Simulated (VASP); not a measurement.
Input for VASP

File POSCAR:
```
InP
1
    0.0000000000     2.9937000000     2.9937000000
    2.9937000000     0.0000000000     2.9937000000
    2.9937000000     2.9937000000     0.0000000000
In P
1 1
Direct
 -0.0116912182   0.0116912182   0.0283929585
  0.2500000000   0.2500000000   0.2500000000
```

INCAR:
```
SYSTEM = InP
PREC = Accurate
ENCUT = 400
EDIFF = 1E-3
NELM = 100
ALGO = Normal
LREAL = .FALSE.
LASPH = .TRUE.
ISMEAR = 0
SIGMA = 0.05
GGA = PE
LMAXMIX = 4
LWAVE = .FALSE.
LCHARG = .FALSE.
ISIF = 3
IBRION = 2
NSW = 40
EDIFFG = -0.001
```

**KPOINTS**
```
Automatic mesh
0
Gamma
6 6 6
0 0 0
```

POTCAR, in this order: In_d P (PBE.64 set). Program: vasp_std.

Does this input run properly? What does VASP do?

There is a fault: EDIFF is too loose for the force threshold. The run did not converge; its last values are not results. Against the sound run, the energy per atom (σ→0) is nearly the same; the pressure falls by 0.10 GPa; the band gap falls by 0.01 eV.

### standard output
```
...
DAV:   2    -0.839546830626E+01    0.78043E-05   -0.16684E-05  1501   0.685E-02
  31 F= -.83954683E+01 E0= -.83954683E+01  d E =0.289591E-03
 ZBRENT: accuracy reached
 bond charge predicted
       N       E                     dE             d eps       ncg     rms          rms(c)
DAV:   1    -0.839560896050E+01   -0.13285E-03   -0.25656E-03  4411   0.673E-01    0.447E-02
DAV:   2    -0.839556739283E+01    0.41568E-04   -0.96161E-05  1526   0.205E-01
  32 F= -.83955674E+01 E0= -.83955674E+01  d E =-.990866E-04
 ZBRENT: can't locate minimum, use default step
 trial-energy change:   -0.000099  1 .order   -0.000124   -0.000119   -0.000129
 bond charge predicted
       N       E                     dE             d eps       ncg     rms          rms(c)
DAV:   1    -0.839621049563E+01   -0.60154E-03   -0.23089E-02  4375   0.200E+00    0.138E-01
DAV:   2    -0.839583398984E+01    0.37651E-03   -0.10609E-03  3620   0.622E-01
  33 F= -.83958340E+01 E0= -.83958340E+01  d E =-.365684E-03
 ZBRENT: increasing intervall
 bond charge predicted
       N       E                     dE             d eps       ncg     rms          rms(c)
DAV:   1    -0.839753499346E+01   -0.13245E-02   -0.89907E-02  4335   0.388E+00    0.275E-01
DAV:   2    -0.839599484097E+01    0.15402E-02   -0.40121E-03  3738   0.121E+00    0.126E-01
DAV:   3    -0.839546520831E+01    0.52963E-03   -0.12357E-03  3923   0.706E-01
  34 F= -.83954652E+01 E0= -.83954652E+01  d E =0.309795E-05
 ZBRENT: bracketing found
 ZBRENT: interpolating
 bond charge predicted
       N       E                     dE             d eps       ncg     rms          rms(c)
DAV:   1    -0.839575786968E+01    0.23697E-03   -0.90213E-03  4360   0.120E+00    0.101E-01
DAV:   2    -0.839563591859E+01    0.12195E-03   -0.45452E-04  2772   0.383E-01
  35 F= -.83956359E+01 E0= -.83956359E+01  d E =-.167612E-03
 ZBRENT: bisectioning
 bond charge predicted
       N       E                     dE             d eps       ncg     rms          rms(c)
DAV:   1    -0.839595524283E+01   -0.19737E-03   -0.10342E-02  4580   0.128E+00    0.988E-02
DAV:   2    -0.839575619502E+01    0.19905E-03   -0.43383E-04  2972   0.420E-01
  36 F= -.83957562E+01 E0= -.83957562E+01  d E =-.287889E-03
 ZBRENT: bisectioning
 bond charge predicted
       N       E                     dE             d eps       ncg     rms          rms(c)
DAV:   1    -0.839578065505E+01    0.17459E-03   -0.22558E-03  4499   0.571E-01    0.489E-02
DAV:   2    -0.839572303596E+01    0.57619E-04   -0.80136E-05  1521   0.198E-01
  37 F= -.83957230E+01 E0= -.83957230E+01  d E =-.254730E-03
 ZBRENT: bisectioning
 bond charge predicted
       N       E                     dE             d eps       ncg     rms          rms(c)
DAV:   1    -0.839572013221E+01    0.60523E-04   -0.55674E-04  2487   0.309E-01    0.237E-02
DAV:   2    -0.839570826324E+01    0.11869E-04   -0.30634E-05  1501   0.106E-01
  38 F= -.83957083E+01 E0= -.83957083E+01  d E =-.239957E-03
 ZBRENT: interpolating
 bond charge predicted
       N       E                     dE             d eps       ncg     rms          rms(c)
DAV:   1    -0.839570435116E+01    0.15781E-04   -0.32195E-05  1476   0.841E-02    0.794E-03
DAV:   2    -0.839570437005E+01   -0.18884E-07   -0.11703E-05  1461   0.498E-02
  39 F= -.83957044E+01 E0= -.83957044E+01  d E =-.236064E-03
 ZBRENT: accuracy reached
 bond charge predicted
       N       E                     dE             d eps       ncg     rms          rms(c)
DAV:   1    -0.839572413139E+01   -0.19780E-04   -0.12166E-03  2837   0.265E-01    0.159E-02
DAV:   2    -0.839572704680E+01   -0.29154E-05   -0.36264E-05  1461   0.710E-02
  40 F= -.83957270E+01 E0= -.83957270E+01  d E =-.226768E-04
 trial-energy change:   -0.000023  1 .order   -0.000023   -0.000034   -0.000011
```

OUTCAR:
```
------------------------ aborting loop because EDIFF is reached ----------------------------------------
  FORCE on cell =-STRESS in cart. coord.  units (eV):
  Direction    XX          YY          ZZ          XY          YZ          ZX
  --------------------------------------------------------------------------------------
  Total       -0.0318889     -0.0313043     -0.0308469     -0.0104588      0.0025841     -0.0019588
  in kB       -0.9662585     -0.9485434     -0.9346837     -0.3169104      0.0783001     -0.0593534
  external PRESSURE =      -0.9498285 kB  Pullay stress =       0.0000000 kB
  volume of cell :       52.88
      direct lattice vectors                 reciprocal lattice vectors
     0.001532263  2.981332343  2.981301339    -0.167942934  0.167739098  0.167769467
     2.979955389  0.002891613  2.980145471     0.167810001 -0.168002304  0.167917804
     2.979661894  2.979765807  0.003516340     0.167868381  0.167932594 -0.168020617
  FREE ENERGIE OF THE ION-ELECTRON SYSTEM (eV)
  ---------------------------------------------------
  free  energy   TOTEN  =        -8.3957270468 eV

  energy  without entropy=       -8.3957270468  energy(sigma->0) =       -8.39572705
```
(Selected blocks of OUTCAR.)

To mend it, set EDIFF = 1E-7.

The mended run (PBE GGA, plane waves, VASP's PBE PAW potentials (set 64)) converges, and its OSZICAR ends with
```
  17 F= -.83957818E+01 E0= -.83957818E+01  d E =-.581774E-06
```

The compound is InP in the zinc blende structure. In the starting cell atoms are displaced from their ideal sites.
